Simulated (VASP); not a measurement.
Output of a VASP run:

### OUTCAR
```
 ion  position               nearest neighbor table
   1  0.005  0.014  0.002-   2 2.23   2 2.25   2 2.29   2 2.35   2 2.39   2 2.40
   2  0.495  0.486  0.498-   1 2.23   1 2.25   1 2.29   1 2.35   1 2.39   1 2.40
  LATTYP: Found a face centered cubic cell.
 ALAT       =     4.6342800000
 Subroutine PRICEL returns:
 Original cell was already a primitive cell.
 Subroutine GETGRP returns: Found  1 space group operations
The static configuration has the point symmetry C_1 .
The dynamic configuration has the point symmetry C_1 .
 Subroutine INISYM returns: Found  1 space group operations
 Subroutine IBZKPT returns following result:
 Found    504 irreducible k-points:

 Following reciprocal coordinates:
            Coordinates               Weight
  0.000000  0.000000  0.000000      1.000000
  0.100000  0.000000  0.000000      2.000000
  0.000000  0.100000  0.000000      2.000000
  0.000000  0.000000  0.100000      2.000000
  0.100000  0.100000  0.100000      2.000000
  0.200000  0.000000  0.000000      2.000000
  0.000000  0.200000  0.000000      2.000000
  0.000000  0.000000  0.200000      2.000000
  0.200000  0.200000  0.200000      2.000000
  0.300000  0.000000  0.000000      2.000000
  0.000000  0.300000  0.000000      2.000000
  0.000000  0.000000  0.300000      2.000000
  0.300000  0.300000  0.300000      2.000000
  0.400000  0.000000  0.000000      2.000000
  0.000000  0.400000  0.000000      2.000000
  0.000000  0.000000  0.400000      2.000000
  0.400000  0.400000  0.400000      2.000000
  0.500000  0.000000  0.000000      1.000000
  0.000000  0.500000  0.000000      1.000000
  0.000000  0.000000  0.500000      1.000000
  0.500000  0.500000  0.500000      1.000000
  0.100000  0.100000  0.000000      2.000000
  0.000000  0.100000  0.100000      2.000000
  0.100000  0.000000  0.100000      2.000000
  0.200000  0.100000  0.000000      2.000000
  0.000000  0.200000  0.100000      2.000000
  0.100000  0.000000  0.200000      2.000000
  0.100000  0.100000 -0.100000      2.000000
  0.200000  0.100000  0.200000      2.000000
  0.100000  0.200000  0.000000      2.000000
  0.100000 -0.100000 -0.100000      2.000000
  0.200000  0.200000  0.100000      2.000000
  0.000000  0.100000  0.200000      2.000000
 -0.100000  0.100000 -0.100000      2.000000
  0.100000  0.200000  0.200000      2.000000
  0.200000  0.000000  0.100000      2.000000
  0.300000  0.100000  0.000000      2.000000
  0.000000  0.300000  0.100000      2.000000
  0.100000  0.000000  0.300000      2.000000
  0.100000  0.100000 -0.200000      2.000000
   k-points           NKPTS =    504   k-points in BZ     NKDIM =    504   number of bands    NBANDS=     11
   number of dos      NEDOS =    301   number of ions     NIONS =      2
   total plane-waves  NPLWV =  13824
   dimension x,y,z NGX =    24 NGY =   24 NGZ =   24
   dimension x,y,z NGXF=    48 NGYF=   48 NGZF=   48
   ions per type =               1   1
   PREC   = accura    normal or accurate (medium, high low for compatibility)
   ISTART =      0    job   : 0-new  1-cont  2-samecut
   ICHARG =      2    charge: 1-file 2-atom 10-const
   ISPIN  =      1    spin polarized calculation?
   LNONCOLLINEAR =      F non collinear calculations
   LSORBIT =      F    spin-orbit coupling
   INIWAV =      1    electr: 0-lowe 1-rand  2-diag
   ENCUT  =  400.0 eV  29.40 Ry    5.42 a.u.   5.34  5.34  5.34*2*pi/ulx,y,z
   NELM   =    100;   NELMIN=  2; NELMDL= -5     # of ELM steps
   EDIFF  = 0.1E-05   stopping-criterion for ELM
   LREAL  =      F    real-space projection
   NLSPLINE    = F    spline interpolate recip. space projectors
   LMAXMIX     =    6 max onsite mixed and CHGCAR
   VOSKOWN=      0    Vosko Wilk Nusair interpolation
   EDIFFG = 0.1E-04   stopping-criterion for IOM
   NSW    =      0    number of steps for IOM
   NBLOCK =      1;   KBLOCK =      1    inner block; outer block
   IBRION =     -1    ionic relax: 0-MD 1-quasi-New 2-CG
...
```

File OSZICAR:
```
       N       E                     dE             d eps       ncg     rms          rms(c)
DAV:   1     0.173559867687E+02    0.17356E+02   -0.67665E+03 11147   0.990E+02
DAV:   2    -0.227271292492E+02   -0.40083E+02   -0.38078E+02 13990   0.192E+02
DAV:   3    -0.241683878985E+02   -0.14413E+01   -0.14259E+01 14055   0.291E+01
DAV:   4    -0.241811950505E+02   -0.12807E-01   -0.12800E-01 13294   0.288E+00
DAV:   5    -0.241813709354E+02   -0.17588E-03   -0.17581E-03 14946   0.265E-01    0.585E+01
DAV:   6    -0.210640779679E+02    0.31173E+01   -0.19488E+01 12362   0.231E+01    0.414E+01
DAV:   7    -0.210085319160E+02    0.55546E-01   -0.59466E-01 13099   0.607E+00    0.246E+01
DAV:   8    -0.210019459751E+02    0.65859E-02   -0.50273E-02 13081   0.223E+00    0.560E+00
DAV:   9    -0.209966933688E+02    0.52526E-02   -0.24430E-02 12751   0.946E-01    0.182E+00
DAV:  10    -0.209964947260E+02    0.19864E-03   -0.81581E-04 13319   0.245E-01    0.406E-01
DAV:  11    -0.209964922569E+02    0.24691E-05   -0.16495E-04 12930   0.956E-02    0.664E-02
DAV:  12    -0.209964894256E+02    0.28313E-05   -0.92156E-06 13084   0.251E-02    0.669E-02
DAV:  13    -0.209964888379E+02    0.58771E-06   -0.36705E-07  6846   0.694E-03
   1 F= -.20996489E+02 E0= -.20995264E+02  d E =-.244957E-02
```

**OUTCAR**
```
------------------------ aborting loop because EDIFF is reached ----------------------------------------
  FORCE on cell =-STRESS in cart. coord.  units (eV):
  Direction    XX          YY          ZZ          XY          YZ          ZX
  --------------------------------------------------------------------------------------
  Total        0.3981438      0.1984961      0.4985090     -0.0475251     -0.0560484     -0.1262892
  in kB       25.6367976     12.7813192     32.0993910     -3.0601766     -3.6090020     -8.1318622
  external PRESSURE =      23.5058359 kB  Pullay stress =       0.0000000 kB
  volume of cell :       24.88
      direct lattice vectors                 reciprocal lattice vectors
     0.000000000  2.317140000  2.317140000    -0.215783250  0.215783250  0.215783250
     2.317140000  0.000000000  2.317140000     0.215783250 -0.215783250  0.215783250
     2.317140000  2.317140000  0.000000000     0.215783250  0.215783250 -0.215783250
 POSITION                                       TOTAL-FORCE (eV/Angst)
 -----------------------------------------------------------------------------------
      0.03637      0.01581      0.04305        -0.527846     -0.227511     -0.628994
      2.28077      2.30133      2.27409         0.527846      0.227511      0.628994
 -----------------------------------------------------------------------------------
    total drift:                                0.000092     -0.000004      0.000087
  FREE ENERGIE OF THE ION-ELECTRON SYSTEM (eV)
  ---------------------------------------------------
  free  energy   TOTEN  =       -20.9964888379 eV

  energy  without entropy=      -20.9940392660  energy(sigma->0) =      -20.99526405
```
(Selected blocks of OUTCAR.)

**POSCAR**
```
HfC
1
    0.0000000000     2.3171400000     2.3171400000
    2.3171400000     0.0000000000     2.3171400000
    2.3171400000     2.3171400000     0.0000000000
Hf C
1 1
Direct
  0.0048510000   0.0137270000   0.0019700000
  0.4951490000   0.4862730000   0.4980300000
```

Write an INCAR and KPOINTS that could have produced this output.

One answer among several that fit: the input of the run itself, PBE GGA, plane waves, VASP's PBE PAW potentials (set 64).

**INCAR**
```
SYSTEM = HfC
PREC = Accurate
ENCUT = 400
EDIFF = 1E-6
NELM = 100
ALGO = Normal
LREAL = .FALSE.
LASPH = .TRUE.
ISMEAR = 0
SIGMA = 0.136
GGA = PE
LMAXMIX = 6
LWAVE = .FALSE.
LCHARG = .FALSE.
ISIF = 2
```

KPOINTS:
```
Automatic mesh
0
Gamma
10 10 10
0 0 0
```

POTCAR, in this order: Hf_pv C (PBE.64 set). Program: vasp_std.

At this cut-off the stress carries a Pulay error, which pulls relaxed volumes low.

The structure comes from a computed database's HfC entry; how it stands against other phases isn't given here. The cell was not relaxed at this level, atoms are displaced from their ideal sites.
